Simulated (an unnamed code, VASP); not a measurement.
# GaI3 in two plane-wave programs

Aim: how closely do two programs agree when they are given the same cell, functional and k mesh? The cell is generated by rule, not measured, and may not be a known phase. The two relaxations start from unlike cells of this crystal (the structure described is the unnamed code's start), so only their ends are compared.

Calculated with the unnamed code; plane waves, with VASP 6.6.1 beside it; PBEsol.

The structure was built from a prototype and need not be the compound's stable phase.

**1. Set-up**

The structure is trigonal, space group R3m (No. 160). Conventional cell: a = 7.901 Å, b = 7.901 Å, c = 9.676 Å, α = 90.00°, β = 90.00°, γ = 120.00°. Nearest to Ga lie 6 I at 2.60 to 3.14 Å. I has 2 Ga at 2.60 to 3.14 Å nearest. Farther neighbours and most contacts between anions are not listed.

As a file:

```cif
data_structure
_symmetry_space_group_name_H-M 'R3m:H'
_symmetry_Int_Tables_number 160
_cell_length_a 7.9008
_cell_length_b 7.9008
_cell_length_c 9.6764
_cell_angle_alpha 90.000
_cell_angle_beta 90.000
_cell_angle_gamma 120.000
_cell_volume 523.10
loop_
_atom_site_label
_atom_site_type_symbol
_atom_site_symmetry_multiplicity
_atom_site_Wyckoff_symbol
_atom_site_fract_x
_atom_site_fract_y
_atom_site_fract_z
_atom_site_occupancy
Ga1 Ga 3 a 0.33333 0.66667 0.60466 1
I1 I 9 b 0.17841 0.82159 0.84469 1
```

**2. VASP: relaxation of cell and atoms, PBEsol**

The relaxed volume is the usual yardstick between codes: in a stiff, nearly cubic crystal its relative difference is about their pressure difference at one cell divided by the bulk modulus.

Lines of VASP's logs that name or quote its potential files are left out.

File INCAR:

```
SYSTEM = GaI3
PREC = Accurate
ENCUT = 500
EDIFF = 1E-07
NELM = 120
ISMEAR = 1
SIGMA = 0.15
LREAL = .FALSE.
ALGO = Normal
GGA = PS
NBANDS = 23
LORBIT = 11
LWAVE = .FALSE.
LCHARG = .FALSE.
ISIF = 3
IBRION = 2
NSW = 80
EDIFFG = -0.005
LASPH = .TRUE.
GGA_COMPAT = .FALSE.
NELMIN = 4
EFERMI = MIDGAP
KPAR = 2
```

File POSCAR:

```
GaI3
1.0
    6.1944449297     -0.3031283406     -0.3031283406
   -0.3031283406      6.1944449297      0.3031283406
   -0.3031283406      0.3031283406      6.1944449297
Ga I
1 3
Direct
    0.1322882709      0.8677117291      0.8677117291
    0.4735286136      0.0389388531      0.0389388531
    0.9610611469      0.5264713864      0.0389388531
    0.9610611469      0.0389388531      0.5264713864
```

File KPOINTS:

```
Automatic mesh
0
Gamma
8 8 8
0 0 0
```

PAW data sets: Ga_d and I (PBE family, release 64).

Launch:

```console
mpirun -np 2 vasp_std
```

Numbers of over 12 decimals in the logs are rounded to 6 here.

Log:

```text
[banner, memory and clock lines left out]
running    2 mpi-ranks, on    1 nodes
 distrk:  each k-point on    1 cores,    2 groups
 distr:  one band on    1 cores,    1 groups

 POSCAR found type information on POSCAR GaI
 POSCAR found :  2 types and       4 ions
|                                                                             |
|               ----> ADVICE to this user running VASP <----                  |
|                                                                             |
|     You enforced a specific xc type in the INCAR file but a different       |
|     [... a line on the potential file left out ...]
|     I HOPE YOU KNOW WHAT YOU ARE DOING!                                     |
|                                                                             |

 LDA part: xc-table for (Slater+PW92), standard interpolation
 POSCAR, INCAR and KPOINTS ok, starting setup
 FFT: planning ... GRIDC
 FFT: planning ... GRID_SOFT
 FFT: planning ... GRID
 WAVECAR not read
 entering main loop
       N       E                     dE             d eps       ncg     rms          rms(c)
DAV:   1     0.230396936977E+03    0.23040E+03   -0.13189E+04  2990   0.127E+03
DAV:   2     0.162291606606E+02   -0.21417E+03   -0.20552E+03  3863   0.262E+02
DAV:   3    -0.912514521730E+01   -0.25354E+02   -0.25233E+02  3634   0.934E+01
DAV:   4    -0.101750517811E+02   -0.10499E+01   -0.10488E+01  4480   0.210E+01
DAV:   5    -0.101957701922E+02   -0.20718E-01   -0.20710E-01  4113   0.286E+00    0.724E+00
DAV:   6    -0.991740655575E+01    0.27836E+00   -0.33226E-01  3933   0.148E+01    0.468E+00
DAV:   7    -0.985204866283E+01    0.65358E-01   -0.31070E-01  4182   0.457E+00    0.585E-01
DAV:   8    -0.985310204858E+01   -0.10534E-02   -0.41566E-02  3613   0.252E+00    0.524E-01
DAV:   9    -0.985456702119E+01   -0.14650E-02   -0.51161E-03  3593   0.502E-01    0.163E-01
DAV:  10    -0.985461792032E+01   -0.50899E-04   -0.51875E-04  4609   0.178E-01    0.643E-02
DAV:  11    -0.985484189892E+01   -0.22398E-03   -0.20490E-04  3243   0.800E-02    0.170E-02
DAV:  12    -0.985484685505E+01   -0.49561E-05   -0.81688E-06  3852   0.230E-02    0.236E-02
DAV:  13    -0.985485017767E+01   -0.33226E-05   -0.60471E-06  3361   0.207E-02    0.872E-03
DAV:  14    -0.985484992451E+01    0.25317E-06   -0.94069E-07  3820   0.163E-02    0.397E-03
DAV:  15    -0.985484992185E+01    0.26507E-08   -0.75970E-08  2461   0.207E-03
   1 F= -.98548499E+01 E0= -.98548499E+01  d E =-.985485E+01
[... from here on, the cycles between the ionic steps are left out ...]
   2 F= -.98549127E+01 E0= -.98549127E+01  d E =-.628159E-04
   3 F= -.98549147E+01 E0= -.98549147E+01  d E =-.647440E-04
   8 F= -.98553165E+01 E0= -.98553165E+01  d E =-.306336E-04
   9 F= -.98553822E+01 E0= -.98553822E+01  d E =-.962968E-04
  10 F= -.98553972E+01 E0= -.98553972E+01  d E =-.111295E-03
  11 F= -.98554089E+01 E0= -.98554089E+01  d E =-.123061E-03
  12 F= -.98554093E+01 E0= -.98554093E+01  d E =-.123475E-03
  13 F= -.98554022E+01 E0= -.98554022E+01  d E =-.116297E-03
  14 F= -.98554071E+01 E0= -.98554071E+01  d E =-.121233E-03
  15 F= -.98554086E+01 E0= -.98554086E+01  d E =-.122715E-03
  16 F= -.98554091E+01 E0= -.98554091E+01  d E =-.123243E-03
 curvature:  -0.53 expect dE=-0.765E-05 dE for cont linesearch -0.180E-06
 ZBRENT: accuracy reached
 trial: gam=-0.15243 g(F)=  0.615E-05 g(S)=  0.830E-05 ort = 0.353E-04 (trialstep = 0.265E+00)
 search vector abs. value=  0.889E-04
 bond charge predicted
       N       E                     dE             d eps       ncg     rms          rms(c)
DAV:   1    -0.985543268563E+01   -0.23537E-04   -0.61240E-04  3445   0.200E-01    0.249E-02
DAV:   2    -0.985541728942E+01    0.15396E-04   -0.51786E-05  3945   0.101E-01    0.118E-02
DAV:   3    -0.985541151990E+01    0.57695E-05   -0.13099E-05  4715   0.243E-02    0.444E-03
DAV:   4    -0.985541139174E+01    0.12815E-06   -0.90050E-07  3515   0.683E-03    0.331E-03
DAV:   5    -0.985541147003E+01   -0.78285E-07   -0.10506E-07  2258   0.363E-03
  17 F= -.98554115E+01 E0= -.98554115E+01  d E =-.235673E-05
 trial-energy change:   -0.000002  1 .order   -0.000002   -0.000002   -0.000002
 step:   0.8368(harm=  0.8368)  dis= 0.00045  next Energy=    -9.855413 (dE=-0.380E-05)
 reached required accuracy - stopping structural energy minimisation
```

Parts of OUTCAR (step 2):

```text
ion  position               nearest neighbor table
   1  0.132  0.868  0.868-   4 2.47   3 2.47   2 2.47
   2  0.474  0.039  0.039-   1 2.47
   3  0.961  0.526  0.039-   1 2.47
   4  0.961  0.039  0.526-   1 2.47

  LATTYP: Found a trigonal (rhomboedric) cell.
 ALAT       =     6.2092609519
 COS(alpha) =     0.0997877900

 Subroutine GETGRP returns: Found  6 space group operations
 (whereof  6 operations were pure point group operations)

The static configuration has the point symmetry C_3v.

 Found     65 irreducible k-points:

   k-points           NKPTS =     65   k-points in BZ     NKDIM =     65   number of bands    NBANDS=     23

   dimension x,y,z NGX =    48 NGY =   48 NGZ =   48
   dimension x,y,z NGXF=    96 NGYF=   96 NGZF=   96

   ENCUT  =  500.0 eV  36.75 Ry    6.06 a.u.  11.32 11.32 11.32*2*pi/ulx,y,z

   NELECT =      34.0000    total number of electrons

 k-points in reciprocal lattice and weights: Automatic mesh
   0.00000000  0.00000000  0.00000000       0.002
   0.12500000  0.00000000  0.00000000       0.012
   0.25000000  0.00000000  0.00000000       0.012
   0.37500000  0.00000000  0.00000000       0.012
   0.50000000  0.00000000  0.00000000       0.006
   0.12500000  0.12500000  0.00000000       0.012
   0.25000000  0.12500000  0.00000000       0.023
   0.37500000  0.12500000  0.00000000       0.023
   0.50000000  0.12500000  0.00000000       0.023
[...]
0.50000000  0.50000000  0.37500000       0.012
   0.50000000  0.50000000  0.50000000       0.002

 average (electrostatic) potential at core
       1 -70.9824       2 -95.6802       3 -95.6802       4 -95.6802

 E-fermi :  -0.2487

 k-point     1 :       0.0000    0.0000    0.0000
  band No.  band energies     occupation
    ...
     13      -2.1372      2.00000
     14      -2.0262      2.00000
     15      -1.5830      2.00000
     16      -1.5830      2.00000
     17      -1.3450      2.00000
     18       0.5999     -0.00000
     19       1.7275     -0.00000
     20       3.7950      0.00000
     21       4.5233      0.00000
     22       4.5233      0.00000
    ...

 k-point     2 :       0.1250    0.0000    0.0000
  band No.  band energies     occupation
    ...
     13      -2.1406      2.00000
     14      -2.0185      2.00000
     15      -1.6580      2.00000
     16      -1.6146      2.00000
     17      -1.3792      2.00000
     18       0.7894     -0.00000
     19       1.8020     -0.00000
     20       3.9012      0.00000
     21       4.5406      0.00000
     22       4.6707      0.00000
    ...

 k-point     3 :       0.2500    0.0000    0.0000
  band No.  band energies     occupation
    ...
     13      -2.1468      2.00000
     14      -2.0580      2.00000
     15      -1.7607      2.00000
     16      -1.7204      2.00000
     17      -1.4351      2.00000
     18       1.2202     -0.00000
     19       1.9895     -0.00000
     20       4.1784      0.00000
     21       4.5930      0.00000
     22       5.0669      0.00000
    ...

  Total        0.0102393      0.0102393      0.0102393      0.0033183     -0.0033183      0.0033183
  in kB        0.0680464      0.0680464      0.0680464      0.0220523     -0.0220523      0.0220523
  external PRESSURE =       0.0680464 kB  Pullay stress =       0.0000000 kB

  energy-cutoff  :      500.00
  volume of cell :      241.09
      direct lattice vectors                 reciprocal lattice vectors
     6.241198172 -0.334691673 -0.334691673     0.161105085  0.008199731  0.008199731
    -0.334691673  6.241198172  0.334691673     0.008199731  0.161105085 -0.008199731
    -0.334691673  0.334691673  6.241198172     0.008199731 -0.008199731  0.161105085

 POSITION                                       TOTAL-FORCE (eV/Angst)
 -----------------------------------------------------------------------------------
      0.24751      5.65900      5.65900        -0.002723      0.002723      0.002723
      2.92306      0.09579      0.09579         0.004142      0.000710      0.000710
      5.81071      2.98345      0.09579        -0.000710     -0.004142      0.000710
      5.81071      0.09579      2.98345        -0.000710      0.000710     -0.004142
 -----------------------------------------------------------------------------------
    total drift:                                0.000274     -0.000275     -0.000275

  FREE ENERGIE OF THE ION-ELECTRON SYSTEM (eV)
  ---------------------------------------------------
  free  energy   TOTEN  =        -9.8554114700 eV

  energy  without entropy=       -9.8554114700  energy(sigma->0) =       -9.85541147

 reached required accuracy - stopping structural energy minimisation

 total charge
# of ion       s       p       d       tot
------------------------------------------
    1        0.889   0.691  10.015  11.595
    2        1.512   2.763   0.016   4.291
    3        1.512   2.763   0.016   4.291
    4        1.512   2.763   0.016   4.291
--------------------------------------------------
tot          5.425   8.981  10.063  24.470

[... 3 further parts left out ...]
```

CONTCAR:

```
GaI3
   1.00000000000000
     6.2411981723925916   -0.3346916732232647   -0.3346916732232648
    -0.3346916732232646    6.2411981723925916    0.3346916732232648
    -0.3346916732232647    0.3346916732232648    6.2411981723925924
  Ga              I
     1     3
Direct
     0.1326797009314071    0.8673202990685930    0.8673202990685930
     0.4724904436446621    0.0386154831380335    0.0386154831380335
     0.9613845168619665    0.5275095563553380    0.0386154831380335
     0.9613845168619665    0.0386154831380335    0.5275095563553380
```

Methfessel-Paxton smearing is not meant for a cell with a gap. The run keeps the 6 symmetry operations of its start, so it cannot find a distortion of lower symmetry.

(Continued in part 2 of 2.)

[Lines on the potential files, build, host, timing and source positions are cut from VASP's logs without a mark.]

[Logs are printed without paths, hosts, clocks, repeated set-up lines and the standing remarks that a program may print on its own settings, such as how far it seeks lower states.]

[Hosts, paths, dates, database ids (printed as entryN), source tags and the programs' standing remarks are cut or masked in the printed files.]

[VASP runs that did not converge can be left out without a line of their own.]
